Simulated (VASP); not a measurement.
Method: PBE GGA, VASP's PBE PAW potentials (set 64) (plane waves; VASP 6.6.1).

Input for VASP

KPOINTS:
```
Automatic
0
Monkhorst Pack
  2 2 1
0 0 0
```

File POSCAR:
```
Al36H less a layer
1
    8.5611533216    -0.0000000000    -0.0000000000
    4.2805771590     7.4141765066     0.0000000000
    0.0000000000     0.0000000000    20.9409509579
Al H
27 1
Direct
  0.1111110000   0.1111110000   0.4443660000
  0.4444440000   0.1111110000   0.4443660000
  0.7777780000   0.1111110000   0.4443660000
  0.1111110000   0.4444440000   0.4443660000
  0.4444440000   0.4444440000   0.4443660000
  0.7777780000   0.4444440000   0.4443660000
  0.1111110000   0.7777780000   0.4443660000
  0.4444440000   0.7777780000   0.4443660000
  0.7777780000   0.7777780000   0.4443660000
 -0.1111110000   0.2222220000   0.5556340000
  0.2222220000   0.2222220000   0.5556340000
  0.5555560000   0.2222220000   0.5556340000
 -0.1111110000   0.5555560000   0.5556340000
  0.2222220000   0.5555560000   0.5556340000
  0.5555560000   0.5555560000   0.5556340000
 -0.1111110000   0.8888890000   0.5556340000
  0.2222220000   0.8888890000   0.5556340000
  0.5555560000   0.8888890000   0.5556340000
  0.0000000000   0.0000000000   0.6669020000
  0.3333330000   0.0000000000   0.6669020000
  0.6666670000   0.0000000000   0.6669020000
  0.0000000000   0.3333330000   0.6669020000
  0.3333330000   0.3333330000   0.6669020000
  0.6666670000   0.3333330000   0.6669020000
  0.0000000000   0.6666670000   0.6669020000
  0.3333330000   0.6666670000   0.6669020000
  0.6666670000   0.6666670000   0.6669020000
  0.5555560000   0.5555560000   0.7117460000
```

**INCAR**
```
SYSTEM = Al36H less a layer
PREC = Normal; ENCUT = 400; LREAL = Auto
LASPH = .TRUE.; ISYM = 0
EDIFF = 1E-5; NELM = 100; NELMIN = 4
ALGO = Fast
ISMEAR = 1; SIGMA = 0.1
GGA = PE
IBRION = 2; NSW = 60; ISIF = 2
EDIFFG = -0.03
LWAVE = .FALSE.; LCHARG = .FALSE.
```

POTCAR, in this order: Al H (PBE.64 set). Program: vasp_std.

The run wrote:

### OSZICAR
```
...
DAV:   5    -0.102513264800E+03   -0.18914E-01   -0.18903E-01  1048   0.147E+00    0.822E+00
RMM:   6    -0.980131199476E+02    0.45001E+01   -0.12438E+01   696   0.449E+00    0.440E+00
RMM:   7    -0.974328645398E+02    0.58026E+00   -0.29418E+00   699   0.337E+00    0.187E+00
RMM:   8    -0.973073711638E+02    0.12549E+00   -0.65200E-01   732   0.194E+00    0.873E-01
RMM:   9    -0.972409832771E+02    0.66388E-01   -0.18577E-01   789   0.113E+00    0.542E-01
RMM:  10    -0.972188527217E+02    0.22131E-01   -0.38193E-02   735   0.593E-01    0.184E-01
RMM:  11    -0.972136334562E+02    0.52193E-02   -0.23353E-02   714   0.390E-01    0.132E-01
RMM:  12    -0.972214692659E+02   -0.78358E-02   -0.20167E-02   691   0.312E-01    0.601E-02
RMM:  13    -0.972243794984E+02   -0.29102E-02   -0.39455E-03   830   0.181E-01    0.346E-02
RMM:  14    -0.972268617890E+02   -0.24823E-02   -0.85369E-04   811   0.955E-02    0.301E-02
RMM:  15    -0.972280187216E+02   -0.11569E-02   -0.24042E-04   673   0.485E-02    0.149E-02
RMM:  16    -0.972283947842E+02   -0.37606E-03   -0.26874E-04   595   0.355E-02    0.786E-03
RMM:  17    -0.972286916841E+02   -0.29690E-03   -0.46333E-05   501   0.207E-02    0.593E-03
RMM:  18    -0.972292012312E+02   -0.50955E-03   -0.58513E-05   521   0.169E-02    0.472E-03
RMM:  19    -0.972293791461E+02   -0.17791E-03   -0.18620E-05   471   0.118E-02    0.196E-03
RMM:  20    -0.972295403837E+02   -0.16124E-03   -0.19432E-05   451   0.985E-03    0.178E-03
RMM:  21    -0.972295652089E+02   -0.24825E-04   -0.44195E-06   388   0.636E-03    0.135E-03
RMM:  22    -0.972295756959E+02   -0.10487E-04   -0.14724E-06   334   0.471E-03    0.656E-04
RMM:  23    -0.972295778706E+02   -0.21746E-05   -0.57380E-07   266   0.383E-03
   1 F= -.97229578E+02 E0= -.97223195E+02  d E =-.972296E+02
       N       E                     dE             d eps       ncg     rms          rms(c)
DAV:   1    -0.972396311398E+02   -0.10055E-01   -0.10519E-01   808   0.117E+00    0.953E-02
RMM:   2    -0.972399970587E+02   -0.36592E-03   -0.55611E-03   710   0.253E-01    0.448E-02
RMM:   3    -0.972400544573E+02   -0.57399E-04   -0.95597E-04   784   0.105E-01    0.316E-02
RMM:   4    -0.972400683892E+02   -0.13932E-04   -0.22715E-04   789   0.496E-02    0.289E-02
RMM:   5    -0.972400590226E+02    0.93666E-05   -0.42128E-05   509   0.221E-02
   2 F= -.97240059E+02 E0= -.97233736E+02  d E =-.104812E-01
       N       E                     dE             d eps       ncg     rms          rms(c)
DAV:   1    -0.972507534598E+02   -0.10685E-01   -0.93676E-01   728   0.350E+00    0.284E-01
RMM:   2    -0.972536165595E+02   -0.28631E-02   -0.46622E-02   706   0.764E-01    0.129E-01
RMM:   3    -0.972541740707E+02   -0.55751E-03   -0.89861E-03   777   0.329E-01    0.932E-02
RMM:   4    -0.972542873481E+02   -0.11328E-03   -0.19684E-03   913   0.152E-01    0.923E-02
RMM:   5    -0.972542275201E+02    0.59828E-04   -0.39819E-04   757   0.627E-02    0.495E-02
RMM:   6    -0.972542213378E+02    0.61822E-05   -0.12758E-04   698   0.384E-02    0.157E-02
RMM:   7    -0.972542221573E+02   -0.81943E-06   -0.32349E-05   483   0.211E-02
   3 F= -.97254222E+02 E0= -.97248168E+02  d E =-.246443E-01
       N       E                     dE             d eps       ncg     rms          rms(c)
DAV:   1    -0.972606154771E+02   -0.63941E-02   -0.10113E-01   720   0.120E+00    0.840E-02
RMM:   2    -0.972607868000E+02   -0.17132E-03   -0.32361E-03   705   0.223E-01    0.422E-02
RMM:   3    -0.972608397268E+02   -0.52927E-04   -0.96458E-04   765   0.118E-01    0.229E-02
RMM:   4    -0.972608597788E+02   -0.20052E-04   -0.20989E-04   805   0.550E-02    0.178E-02
RMM:   5    -0.972608626094E+02   -0.28306E-05   -0.22064E-05   446   0.207E-02
   4 F= -.97260863E+02 E0= -.97254695E+02  d E =-.664045E-02
       N       E                     dE             d eps       ncg     rms          rms(c)
DAV:   1    -0.972694512505E+02   -0.85915E-02   -0.48262E-01   672   0.262E+00    0.180E-01
RMM:   2    -0.972703210936E+02   -0.86984E-03   -0.16143E-02   705   0.496E-01    0.908E-02
RMM:   3    -0.972705795659E+02   -0.25847E-03   -0.48458E-03   771   0.260E-01    0.549E-02
RMM:   4    -0.972706468424E+02   -0.67277E-04   -0.96865E-04   921   0.118E-01    0.359E-02
RMM:   5    -0.972706578967E+02   -0.11054E-04   -0.11935E-04   692   0.411E-02    0.286E-02
RMM:   6    -0.972706609893E+02   -0.30926E-05   -0.17960E-05   437   0.179E-02
   5 F= -.97270661E+02 E0= -.97264463E+02  d E =-.164388E-01
       N       E                     dE             d eps       ncg     rms          rms(c)
DAV:   1    -0.972630982680E+02    0.75596E-02   -0.19188E+00   672   0.522E+00    0.363E-01
RMM:   2    -0.972668267013E+02   -0.37284E-02   -0.64185E-02   705   0.986E-01    0.180E-01
RMM:   3    -0.972679024689E+02   -0.10758E-02   -0.18873E-02   771   0.516E-01    0.108E-01
RMM:   4    -0.972682674386E+02   -0.36497E-03   -0.43887E-03   933   0.236E-01    0.117E-01
RMM:   5    -0.972681824465E+02    0.84992E-04   -0.63928E-04   777   0.840E-02    0.615E-02
RMM:   6    -0.972681750101E+02    0.74363E-05   -0.20753E-04   732   0.480E-02    0.192E-02
RMM:   7    -0.972681771759E+02   -0.21658E-05   -0.76395E-05   663   0.279E-02
   6 F= -.97268177E+02 E0= -.97262695E+02  d E =-.139550E-01
       N       E                     dE             d eps       ncg     rms          rms(c)
DAV:   1    -0.972716961726E+02   -0.35212E-02   -0.67161E-01   672   0.310E+00    0.216E-01
RMM:   2    -0.972729551808E+02   -0.12590E-02   -0.22258E-02   699   0.586E-01    0.108E-01
RMM:   3    -0.972733668199E+02   -0.41164E-03   -0.70022E-03   768   0.313E-01    0.602E-02
RMM:   4    -0.972734926234E+02   -0.12580E-03   -0.14666E-03   933   0.139E-01    0.635E-02
RMM:   5    -0.972734702484E+02    0.22375E-04   -0.18808E-04   747   0.476E-02    0.409E-02
RMM:   6    -0.972734681912E+02    0.20572E-05   -0.49419E-05   546   0.258E-02
   7 F= -.97273468E+02 E0= -.97267426E+02  d E =-.192460E-01
       N       E                     dE             d eps       ncg     rms          rms(c)
DAV:   1    -0.972796430235E+02   -0.61728E-02   -0.27110E-01   672   0.191E+00    0.123E-01
RMM:   2    -0.972799061907E+02   -0.26317E-03   -0.49030E-03   693   0.269E-01    0.681E-02
RMM:   3    -0.972800023255E+02   -0.96135E-04   -0.15856E-03   807   0.150E-01    0.441E-02
RMM:   4    -0.972799640533E+02    0.38272E-04   -0.40464E-04   766   0.719E-02    0.303E-02
RMM:   5    -0.972799722157E+02   -0.81624E-05   -0.85359E-05   633   0.340E-02
   8 F= -.97279972E+02 E0= -.97273728E+02  d E =-.650402E-02
       N       E                     dE             d eps       ncg     rms          rms(c)
DAV:   1    -0.972847455093E+02   -0.47815E-02   -0.14596E+00   672   0.443E+00    0.286E-01
RMM:   2    -0.972861591483E+02   -0.14136E-02   -0.26468E-02   693   0.624E-01    0.157E-01
RMM:   3    -0.972866873878E+02   -0.52824E-03   -0.87952E-03   822   0.349E-01    0.105E-01
RMM:   4    -0.972864725644E+02    0.21482E-03   -0.21469E-03   807   0.163E-01    0.767E-02
RMM:   5    -0.972865200194E+02   -0.47455E-04   -0.49302E-04   855   0.774E-02    0.313E-02
RMM:   6    -0.972865255374E+02   -0.55181E-05   -0.87921E-05   656   0.329E-02
   9 F= -.97286526E+02 E0= -.97279941E+02  d E =-.130573E-01
       N       E                     dE             d eps       ncg     rms          rms(c)
DAV:   1    -0.972887591953E+02   -0.22392E-02   -0.96276E-02   768   0.111E+00    0.840E-02
RMM:   2    -0.972887606139E+02   -0.14186E-05   -0.25232E-03   690   0.202E-01    0.389E-02
RMM:   3    -0.972888051574E+02   -0.44543E-04   -0.97952E-04   768   0.113E-01    0.225E-02
RMM:   4    -0.972888123676E+02   -0.72102E-05   -0.23848E-04   833   0.545E-02    0.274E-02
RMM:   5    -0.972888156265E+02   -0.32589E-05   -0.25658E-05   453   0.210E-02
  10 F= -.97288816E+02 E0= -.97282056E+02  d E =-.229009E-02
```

**OUTCAR**
```
------------------------ aborting loop because EDIFF is reached ----------------------------------------
  FORCE on cell =-STRESS in cart. coord.  units (eV):
  Direction    XX          YY          ZZ          XY          YZ          ZX
  --------------------------------------------------------------------------------------
  Total       -7.6000030     -7.6003178      0.4348436      0.0002756     -0.0000305     -0.0000469
  in kB       -9.1607863     -9.1611657      0.5241458      0.0003321     -0.0000368     -0.0000565
  external PRESSURE =      -5.9326021 kB  Pullay stress =       0.0000000 kB
  volume of cell :     1329.20
      direct lattice vectors                 reciprocal lattice vectors
     8.561153322  0.000000000  0.000000000     0.116806692 -0.067438381  0.000000000
     4.280577159  7.414176507  0.000000000     0.000000000  0.134876746  0.000000000
     0.000000000  0.000000000 20.940950958     0.000000000  0.000000000  0.047753323
 POSITION                                       TOTAL-FORCE (eV/Angst)
 -----------------------------------------------------------------------------------
      1.43326      0.82749      9.28070        -0.006166     -0.003560     -0.002518
      4.27417      0.82750      9.28070         0.006173     -0.003566     -0.002519
      7.13429      0.83384      9.30046         0.000002     -0.001133     -0.022061
      2.85372      3.28779      9.28070        -0.000003      0.007128     -0.002517
      5.71300      3.29840      9.32788         0.004557      0.002630     -0.006559
      8.55558      3.29840      9.32788        -0.004558      0.002632     -0.006562
      4.28928      5.76155      9.30046        -0.000980      0.000570     -0.022059
      7.13429      5.76015      9.32788        -0.000000     -0.005263     -0.006561
      9.97931      5.76156      9.30046         0.000981      0.000567     -0.022061
      8.55299      1.64724     11.61613        -0.000199     -0.001465      0.001004
      2.85372      1.64760     11.60437        -0.000003     -0.000002     -0.003451
      5.71561      1.64724     11.61613         0.000196     -0.001470      0.001001
      9.98423      4.12624     11.61613         0.001172      0.000912      0.001003
      4.28436      4.12624     11.61613        -0.001175      0.000905      0.001001
      7.13430      4.11899     11.74861         0.000002      0.000000      0.007448
     11.41487      6.59038     11.59770         0.000002      0.000002     -0.008408
      5.70305      6.58348     11.61613        -0.001367      0.000560      0.001004
      8.56555      6.58348     11.61613         0.001376      0.000560      0.001004
     12.82987      7.40733     13.92046        -0.000093     -0.000055      0.010976
      7.13430      7.40291     13.90034        -0.000001      0.010823      0.011783
      9.99988      7.40733     13.92046         0.000094     -0.000051      0.010979
      9.97826      2.47703     13.90034         0.009373     -0.005412      0.011785
      4.29033      2.47703     13.90034        -0.009380     -0.005417      0.011782
      7.13430      2.47315     14.03978        -0.000003      0.006249      0.003392
     11.41487      4.95648     13.92046         0.000003      0.000107      0.010978
      5.70896      4.94191     14.03978         0.005409     -0.003126      0.003391
      8.55963      4.94191     14.03978        -0.005404     -0.003120      0.003393
      7.13428      4.11898     15.10692        -0.000009     -0.000004      0.013350
 -----------------------------------------------------------------------------------
    total drift:                               -0.000019     -0.000010      0.002837
  FREE ENERGIE OF THE ION-ELECTRON SYSTEM (eV)
  ---------------------------------------------------
  free  energy   TOTEN  =       -97.2888156265 eV

  energy  without entropy=      -97.2685375187  energy(sigma->0) =      -97.28205626

 reached required accuracy - stopping structural energy minimisation
```
(Selected blocks of OUTCAR.)

### CONTCAR
```
Al36H less a layer
   1.00000000000000
     8.5611533216000009    0.0000000000000000    0.0000000000000000
     4.2805771589999999    7.4141765065999996    0.0000000000000000
     0.0000000000000000    0.0000000000000000   20.9409509579000002
  Al              H
    27     1
Direct
     0.1116095573485585    0.1116095186156040    0.4431843290249331
     0.4434463482995210    0.1116099157137412    0.4431843907250700
     0.7770997131993600    0.1124661434545960    0.4441279472553398
     0.1116099748023951    0.4434463452102951    0.4431843799865586
     0.4448778243265767    0.4448778250426671    0.4454372108535163
     0.7769102804900911    0.4448779492537279    0.4454373044805550
     0.1124661733469151    0.7770996593911478    0.4441279189818210
     0.4448779551034760    0.7769102866968537    0.4454372673147494
     0.7771001114722019    0.7771000478283724    0.4441279797966100
     0.8879585876803562    0.2221748580684723    0.5547088296416149
     0.2222225337909432    0.2222225244012604    0.5541474575022743
     0.5565341083085734    0.2221747280186095    0.5547089252983602
     0.8879583487533773    0.5565339818935546    0.5547088652163530
     0.2221747390027109    0.5565340801617716    0.5547089253730418
     0.5555555991279956    0.5555556639459094    0.5610349930484639
     0.8888891383203267    0.8888890802281313    0.5538287241868224
     0.2221748305543625    0.8879585959132362    0.5547088320856225
     0.5565339945619130    0.8879583232854236    0.5547088596958765
     0.9990766989893981    0.9990767229420009    0.6647480767967892
     0.3340932406826088    0.9984809671278032    0.6637874842941349
     0.6685142158211036    0.9990762998793471    0.6647481297429444
     0.9984809275201166    0.3340932472694494    0.6637874751487360
     0.3340931399013093    0.3340931901142880    0.6637874838667249
     0.6665485282248451    0.3335703657721771    0.6704461637191290
     0.9990763177268221    0.6685142017934045    0.6647481484077433
     0.3335704591211955    0.6665485031783928    0.6704462109180681
     0.6665480706337694    0.6665480911407345    0.6704460434785079
     0.5555545828891805    0.5555548836590316    0.7214056431596405
```

The cell holds a wide vacuum, so values per volume refer to the whole cell.

The cell is a thin slab with vacuum, built from Al (fcc): H adatom in a hollow site of the close-packed face, above an Al atom of the second layer.
